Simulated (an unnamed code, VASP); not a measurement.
# Si (twisted silicene bilayer, 87.80 deg): VASP beside the unnamed code, part 3 of 3

Aim: how closely do two programs agree when they are given the same cell, functional and k mesh? The cell is taken from a series of runs on this material, whose earlier steps may have relaxed, scaled, displaced or heated it; both programs get it as it stands.

VASP 6.6.1 and the unnamed code.

So far: VASP: single point, PBE with D4, pair 1; the unnamed code: single point, PBE with D4, pair 1; Side by side; VASP: single point, PBE with D4, pair 2; the unnamed code: single point, PBE with D4, pair 2; VASP: single point, PBE with D4, pair 3.

## 8. VASP: single point, PBE with D4, pair 3 (continued)

Level of this step: PBE with D4; plane waves and PAW (Si) (VASP).

Numbers of over 12 decimals in the logs are rounded to 6 here.

Parts of OUTCAR (step 8):

```text
  Edisp (eV):  -15.13533

  Total     -37.53227   -37.50634   -38.77430     0.00421     0.01017     0.00093
  in kB     -22.16964   -22.15432   -22.90328     0.00248     0.00601     0.00055
  external pressure =      -22.41 kB  Pullay stress =        0.00 kB

 POSITION                                       TOTAL-FORCE (eV/Angst)
 -----------------------------------------------------------------------------------
      0.50430      2.34873      6.92755        -0.142119     -0.603341      0.320155
      2.16708      0.68894      6.62970        -0.014655     -0.099432      0.348232
     -0.38676      5.91842      6.92399        -0.335679     -0.112057      0.243575
      1.00435      4.34878      5.89138         0.230092      0.102389      0.658886
     -1.64135      9.42880      6.92367         0.073190      0.348110      0.244392
      0.00007      8.03622      6.02882        -0.000918     -0.003516      0.802423
      4.39331      1.36824      6.79302        -0.397390     -0.361812      0.163882
     -1.05529     11.69449      6.59089         0.316222     -0.140194      0.312387
      3.12968      4.81619      6.77474         0.116344      0.257310     -0.023113
      4.86552      3.45868      5.97918        -0.043177      0.218840      0.658696
      2.02749      8.76047      6.92319         0.263390     -0.235693      0.243580
      3.69500      7.11852      6.59122        -0.279873     -0.202639      0.311433
      8.18100      0.29999      6.77620        -0.283633     -0.022642     -0.024960
      2.69197     10.74955      5.88960        -0.199655      0.145509      0.664168
[...]
-----------------------------------------------------------------------------------
    total drift:                               -0.001925      0.001140     -0.014854

  FREE ENERGIE OF THE ION-ELECTRON SYSTEM (eV)
  ---------------------------------------------------
  free  energy   TOTEN  =      -263.3888260161 eV

  energy  without entropy=     -263.3520738775  energy(sigma->0) =     -263.37044995

[... 2 parts as in an earlier step ...]

[... 1 further part left out ...]
[key lines of the parts left out:]
E-fermi :  -0.5620
```

## 9. The unnamed code: single point, PBE with D4, pair 3

The same cell, functional, mesh and smearing now go to the unnamed code, which takes its cutoff from its data sets.

The cell is taken from a series of runs on this material, whose earlier steps may have relaxed, scaled, displaced or heated it; both programs get it as it stands.

Input file input.yaml:

```yaml
crystal:
  lattice:
    - [13.9174, 0.0, 0.0]
    - [-6.9587, 12.05282, 0.0]
    - [0.0, 0.0, 16.17]
  atoms:
    - { symbol: Si, position: [0.13367, 0.19487, 0.42842] }
    - { symbol: Si, position: [0.18429, 0.05716, 0.41] }
    - { symbol: Si, position: [0.21773, 0.49104, 0.4282] }
    - { symbol: Si, position: [0.25257, 0.36081, 0.36434] }
    - { symbol: Si, position: [0.27321, 0.78229, 0.42818] }
    - { symbol: Si, position: [0.33338, 0.66675, 0.37284] }
    - { symbol: Si, position: [0.37243, 0.11352, 0.4201] }
    - { symbol: Si, position: [0.40931, 0.97027, 0.4076] }
    - { symbol: Si, position: [0.42467, 0.39959, 0.41897] }
    - { symbol: Si, position: [0.49308, 0.28696, 0.36977] }
    - { symbol: Si, position: [0.5091, 0.72684, 0.42815] }
    - { symbol: Si, position: [0.5608, 0.59061, 0.40762] }
    - { symbol: Si, position: [0.60027, 0.02489, 0.41906] }
    - { symbol: Si, position: [0.63936, 0.89187, 0.36423] }
    - { symbol: Si, position: [0.66654, 0.33334, 0.42601] }
    - { symbol: Si, position: [0.71292, 0.20606, 0.37022] }
    - { symbol: Si, position: [0.74094, 0.62761, 0.41978] }
    - { symbol: Si, position: [0.79379, 0.50681, 0.36992] }
    - { symbol: Si, position: [0.80511, 0.93879, 0.42871] }
    - { symbol: Si, position: [0.8729, 0.81577, 0.4103] }
    - { symbol: Si, position: [0.88667, 0.25893, 0.41988] }
    - { symbol: Si, position: [0.94292, 0.12704, 0.41006] }
    - { symbol: Si, position: [0.97484, 0.57534, 0.41898] }
    - { symbol: Si, position: [0.0297, 0.43913, 0.40777] }
    - { symbol: Si, position: [0.06129, 0.86641, 0.42848] }
    - { symbol: Si, position: [0.10814, 0.74738, 0.36432] }
    - { symbol: Si, position: [0.25258, 0.89177, 0.68499] }
    - { symbol: Si, position: [0.21777, 0.72661, 0.6213] }
    - { symbol: Si, position: [0.33325, 0.6665, 0.67692] }
    - { symbol: Si, position: [0.27325, 0.49095, 0.62133] }
    - { symbol: Si, position: [0.56087, 0.9701, 0.64186] }
    - { symbol: Si, position: [0.50883, 0.78209, 0.6213] }
    - { symbol: Si, position: [0.18415, 0.12698, 0.63918] }
    - { symbol: Si, position: [0.13361, 0.93866, 0.62081] }
    - { symbol: Si, position: [0.40937, 0.43905, 0.64168] }
    - { symbol: Si, position: [0.37227, 0.25887, 0.6295] }
    - { symbol: Si, position: [0.63913, 0.7472, 0.685] }
    - { symbol: Si, position: [0.60045, 0.57517, 0.63033] }
    - { symbol: Si, position: [0.87288, 0.05704, 0.63933] }
    - { symbol: Si, position: [0.80514, 0.86628, 0.62106] }
    - { symbol: Si, position: [0.49314, 0.20608, 0.67924] }
    - { symbol: Si, position: [0.42473, 0.02495, 0.63041] }
    - { symbol: Si, position: [0.71304, 0.50677, 0.67957] }
    - { symbol: Si, position: [0.66668, 0.33335, 0.62327] }
    - { symbol: Si, position: [0.94284, 0.81561, 0.6393] }
    - { symbol: Si, position: [0.88658, 0.62748, 0.62939] }
    - { symbol: Si, position: [0.7938, 0.28693, 0.67931] }
    - { symbol: Si, position: [0.74097, 0.11328, 0.62947] }
    - { symbol: Si, position: [0.02978, 0.59053, 0.64181] }
    - { symbol: Si, position: [0.97497, 0.39956, 0.63042] }
    - { symbol: Si, position: [0.10815, 0.36057, 0.6851] }
    - { symbol: Si, position: [0.06119, 0.19478, 0.62074] }
kpoints:
  mp_grid: { grid: [3, 3, 1] }
hamiltonian:
  xc: pbe
  dispersion: d4
scf:
  occupations: { method: fermi_dirac, width: 0.025 }
output:
  forces: true
  eigenvalues: true
```

Started as:

```
$ dft run input.yaml --threads 4 --pin off --max-ram 15872MiB --backend cpu --events-out ev --progress --plain --runs-dir out
```

What it wrote:

```text
[...]
Crystal: 52 atoms, lattice volume = 2712.419 Å³
Basis set: ecut = 420 eV, 53041 PW (Γ), exchange–correlation on 192×192×240 points (8 copies of the dense FFT grid, shifted against one another)
Bands: 156, of which v1, the nominal top of the filled ones, is band 104 counted from 1 (103 counted from 0)
Symmetry: 1 space group operations
[...]
k-points: 5 of 9 (time reversal used)
[...]
--- Band table (eV; the first three rows and the last of 5) ---
  k-point 0: bands = [... 100 lower, -1.0560, -0.4905, -0.4900, -0.4722, -0.4295, -0.2143, -0.2112, 0.0505, ... 12 higher]
  k-point 1: bands = [... 100 lower, -1.0882, -0.7643, -0.6166, -0.4350, -0.3523, -0.2319, -0.1890, -0.0568, ... 12 higher]
  k-point 2: bands = [... 100 lower, -1.0878, -0.7643, -0.6167, -0.4354, -0.3523, -0.2322, -0.1891, -0.0571, ... 12 higher]
  k-point 4: bands = [... 100 lower, -1.0880, -0.7643, -0.6164, -0.4358, -0.3516, -0.2326, -0.1892, -0.0567, ... 12 higher]
[key lines of the parts left out:]
SCF converged after 9 iterations
Free energy (F): -33043.484196 eV
Fermi energy:    -0.403770 eV
```

It took 74 s on 4 threads of Arm Neoverse V1, shared host; peak memory 7.1 GiB.

## 10. Comparison

Forces on 8 of the 52 atoms, those with the largest forces and the largest differences (eV/Å; atoms numbered as in POSCAR):

```csv
atom,"unnamed code x, y, z","VASP x, y, z"
Si4,"0.229, 0.103, 0.647","0.230, 0.102, 0.659"
Si6,"-0.001, -0.004, 0.792","-0.001, -0.004, 0.802"
Si10,"-0.043, 0.222, 0.647","-0.043, 0.219, 0.659"
Si14,"-0.200, 0.145, 0.653","-0.200, 0.146, 0.664"
Si26,"-0.029, -0.245, 0.647","-0.029, -0.245, 0.658"
Si29,"0.001, 0.005, -0.793","0.001, 0.006, -0.808"
Si37,"0.026, -0.246, -0.648","0.027, -0.245, -0.658"
Si51,"-0.229, 0.102, -0.651","-0.228, 0.101, -0.661"
```

The forces differ by 4.9 meV/Å r.m.s., which is 1.5 % of the r.m.s. force of 0.317 eV/Å (both taken over all components). Where the cell holds vacuum, a pressure given here is an average over it and none of the material.

## 11. Results

- r.m.s. force difference (single point, PBE with D4, pair 1): 1.7 % of the r.m.s. force
- r.m.s. force difference (single point, PBE with D4, pair 2): 0.59 % of the r.m.s. force
- r.m.s. force difference (single point, PBE with D4, pair 3): 1.5 % of the r.m.s. force

The r.m.s. force difference is 1.7 % of the r.m.s. force (single point, PBE with D4, pair 1), within the 3 % picked in this series as the mark of a large difference. How closely two codes agree says nothing of how well the functional describes the real material.

[Lines on the potential files, build, host, timing and source positions are cut from VASP's logs without a mark.]

[Logs are printed without paths, hosts, clocks, repeated set-up lines and the standing remarks that a program may print on its own settings, such as how far it seeks lower states.]

[Hosts, paths, dates, database ids (printed as entryN), source tags and the programs' standing remarks are cut or masked in the printed files.]

[VASP runs that did not converge can be left out without a line of their own.]
